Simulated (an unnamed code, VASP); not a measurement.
# TiC: VASP beside the unnamed code, part 2 of 2

Wanted: the spread between two codes on one cell, functional and k mesh. The cell is generated by rule, not measured, and may not be a known phase. The cell is taken from a series of runs on this material, whose earlier steps may have relaxed or scaled it; both programs get it as it stands.

VASP 6.6.1 and the unnamed code.

So far. Step 5 (unnamed code: single point, PBEsol): The run ends at a pressure of -0.01 GPa, with forces up to 0.68 eV/Å. Step 6 (VASP: single point, PBEsol): The run ends at a pressure of 0.22 GPa, with forces up to 0.68 eV/Å.

The structure was built from a prototype and need not be the compound's stable phase.

### Step 7. Differences

Compared:

| quantity | unnamed code | VASP | difference |
| --- | --- | --- | --- |
| pressure (GPa) | -0.01 | 0.22 | -0.23 |

Forces (eV/Å; atoms numbered as in POSCAR):

| atom | unnamed code x, y, z | VASP x, y, z |
| --- | --- | --- |
| Ti1 | -0.682, 0.000, 0.000 | -0.681, 0.000, 0.000 |
| Ti2 | 0.682, 0.000, 0.000 | 0.681, 0.000, 0.000 |
| C3 | 0.000, 0.000, 0.000 | 0.000, 0.000, 0.000 |
| C4 | 0.000, 0.000, 0.000 | 0.000, 0.000, 0.000 |

The forces differ by 0.3 meV/Å r.m.s., which is 0.1 % of the r.m.s. force of 0.28 eV/Å (both taken over all components).

### Step 8. VASP: single point, PBEsol

A single point gives forces, pressure and levels at one fixed geometry, so differences don't come from the geometry; what else differs is listed under the comparison.

Input file INCAR:

```
SYSTEM = TiC
PREC = Accurate
ENCUT = 600
EDIFF = 1E-06
NELM = 120
ISMEAR = 1
SIGMA = 0.15
LREAL = .FALSE.
ALGO = Normal
GGA = PS
NBANDS = 22
LASPH = .TRUE.
LORBIT = 11
LWAVE = .FALSE.
LCHARG = .FALSE.
ISIF = 2
GGA_COMPAT = .FALSE.
KPAR = 2
```

Input file POSCAR:

```
TiC
1.0
    2.6818219351      0.0000000000      0.0000000000
    0.0000000000      2.6818219351      0.0000000000
    0.0000000000      0.0000000000      5.3636438702
Ti C
2 2
Direct
    0.9701695333      0.0000000000      0.0000000000
    0.0298304667      0.0000000000      0.5000000000
    0.5000000000      0.5000000000      0.2500000000
    0.5000000000      0.5000000000      0.7500000000
```

Input file KPOINTS:

```
Automatic mesh
0
Gamma
14 14 8
0 0 0
```

The projector-augmented-wave data sets are Ti_sv and C (PBE family, release 64).

On the command line:

```sh
> mpirun -np 2 vasp_std
```

Numbers of over 12 decimals in the logs are rounded to 6 here.

Output:

```text
[... set-up lines as in an earlier step ...]
 entering main loop
       N       E                     dE             d eps       ncg     rms          rms(c)
DAV:   1     0.360084532697E+03    0.36008E+03   -0.17112E+04 14080   0.197E+03
DAV:   2     0.729472726295E+00   -0.35936E+03   -0.34623E+03 14450   0.529E+02
DAV:   3    -0.437376386358E+02   -0.44467E+02   -0.41282E+02 25346   0.151E+02
DAV:   4    -0.455528307907E+02   -0.18152E+01   -0.18027E+01 17446   0.304E+01
[...]
DAV:  14    -0.350443423274E+02    0.17754E-05   -0.54973E-05 20008   0.515E-02    0.944E-03
DAV:  15    -0.350443403364E+02    0.19911E-05   -0.42396E-06 15482   0.114E-02    0.279E-03
DAV:  16    -0.350443402399E+02    0.96423E-07   -0.31158E-07  9718   0.458E-03
   1 F= -.35044340E+02 E0= -.35043462E+02  d E =-.263468E-02
```

Parts of OUTCAR (step 8):

```text
  Total       -0.0545042      0.6030941     -0.3038847      0.0000000      0.0000000      0.0000000
  in kB       -2.2637105     25.0481626    -12.6211710      0.0000000      0.0000000      0.0000000
  external PRESSURE =       3.3877604 kB  Pullay stress =       0.0000000 kB

 POSITION                                       TOTAL-FORCE (eV/Angst)
 -----------------------------------------------------------------------------------
      2.60182      0.00000      0.00000        -1.095825      0.000000      0.000000
      0.08000      0.00000      2.68182         1.095825      0.000000      0.000000
      1.34091      1.34091      1.34091         0.000000      0.000000      0.000000
      1.34091      1.34091      4.02273         0.000000      0.000000      0.000000
 -----------------------------------------------------------------------------------
    total drift:                                0.000000      0.000000      0.000000

  FREE ENERGIE OF THE ION-ELECTRON SYSTEM (eV)
  ---------------------------------------------------
  free  energy   TOTEN  =       -35.0443402399 eV

  energy  without entropy=      -35.0417055593  energy(sigma->0) =      -35.04346201

[... 2 parts as in an earlier step ...]

[... 1 further part left out ...]
[key lines of the parts left out:]
E-fermi :  10.3627
```

The run ends at a pressure of 0.34 GPa, with forces up to 1.1 eV/Å.

### Step 9. The unnamed code: single point, PBEsol

The same cell, functional, mesh and smearing now go to the unnamed code, which takes its cutoff from its data sets.

The cell is taken from a series of runs on this material, whose earlier steps may have relaxed or scaled it; both programs get it as it stands.

Input file input.yaml:

```yaml
crystal:
  lattice:
    - [2.6818219351, 0.0, 0.0]
    - [0.0, 2.6818219351, 0.0]
    - [0.0, 0.0, 5.3636438702]
  atoms:
    - { symbol: Ti, position: [-0.0298304667, 0.0, 0.0] }
    - { symbol: Ti, position: [0.0298304667, 0.0, 0.5] }
    - { symbol: C, position: [0.5, 0.5, 0.25] }
    - { symbol: C, position: [0.5, 0.5, 0.75] }
kpoints:
  mp_grid: { grid: [14, 14, 8] }
hamiltonian:
  xc: pbesol
scf:
  occupations: { method: methfessel_paxton, width: 0.15 }
output:
  forces: true
  stress: true
  eigenvalues: true
```

On the command line:

```sh
> dft run input.yaml --threads 4 --pin off --max-ram 7168MiB --backend cpu --events-out ev --progress --plain --runs-dir out
```

Output:

```text
[...]
Crystal: 4 atoms, lattice volume = 38.576 Å³
Basis set: ecut = 420 eV, 757 PW (Γ), exchange–correlation on 36×36×72 points (8 copies of the dense FFT grid, shifted against one another)
Bands: 20, of which v1, the nominal top of the filled ones, is band 16 counted from 1 (15 counted from 0)
Symmetry: 8 space group operations
[...]
k-points: 320 of 1568
[...]
--- Band table (eV; the first three rows and the last of 320) ---
  k-point 0: bands = [... 12 lower, 14.2711, 14.8912, 14.9677, 15.0473, 17.4322, 17.4549, 17.5859, 19.2640]
  k-point 1: bands = [... 12 lower, 14.2528, 14.9535, 15.0073, 15.0418, 17.2290, 17.3663, 17.4315, 19.3665]
  k-point 2: bands = [... 12 lower, 14.3170, 14.8974, 15.1378, 15.2412, 16.7857, 16.9069, 17.4808, 19.3879]
  k-point 319: bands = [... 12 lower, 11.3046, 11.3046, 14.3862, 14.3862, 17.4191, 17.4191, 19.8392, 19.8392]
[key lines of the parts left out:]
SCF converged after 6 iterations
Free energy (F): -5440.261055 eV
Fermi energy:    15.928778 eV
P = ⅓ Tr σ = 0.1067 GPa (1.067 kbar)
```

It took 3.2 s on 4 threads of Arm Neoverse V1, shared host; peak memory 0.48 GiB.

The run ends at a pressure of 0.11 GPa, with forces up to 1.1 eV/Å.

### Step 10. Comparison

The two programs side by side:

| quantity | unnamed code | VASP | difference |
| --- | --- | --- | --- |
| pressure (GPa) | 0.11 | 0.34 | -0.23 |

Forces (eV/Å; atoms numbered as in POSCAR):

| atom | unnamed code x, y, z | VASP x, y, z |
| --- | --- | --- |
| Ti1 | -1.097, 0.000, 0.000 | -1.096, 0.000, 0.000 |
| Ti2 | 1.097, 0.000, 0.000 | 1.096, 0.000, 0.000 |
| C3 | 0.000, 0.000, 0.000 | 0.000, 0.000, 0.000 |
| C4 | 0.000, 0.000, 0.000 | 0.000, 0.000, 0.000 |

The forces differ by 0.6 meV/Å r.m.s., which is 0.1 % of the r.m.s. force of 0.45 eV/Å (both taken over all components).

### Step 11. Results

| Property | Result |
| --- | --- |
| r.m.s. force difference (single point, PBEsol) | 0.41 % of the r.m.s. force |
| r.m.s. force difference (single point, PBEsol) | 0.097 % of the r.m.s. force |
| r.m.s. force difference (single point, PBEsol) | 0.13 % of the r.m.s. force |

What this shows: The r.m.s. force difference is 0.41 % of the r.m.s. force (single point, PBEsol), within the 3 % picked in this series as the mark of a large difference. 5 further runs on this material are not shown. Differences of this kind measure data sets and numerical settings, not the functional's error against experiment.

[Lines on the potential files, build, host, timing and source positions are cut from VASP's logs without a mark.]

[Logs are printed without paths, hosts, clocks, repeated set-up lines and the standing remarks that a program may print on its own settings, such as how far it seeks lower states.]

[Hosts, paths, dates, database ids (printed as entryN), source tags and the programs' standing remarks are cut or masked in the printed files.]
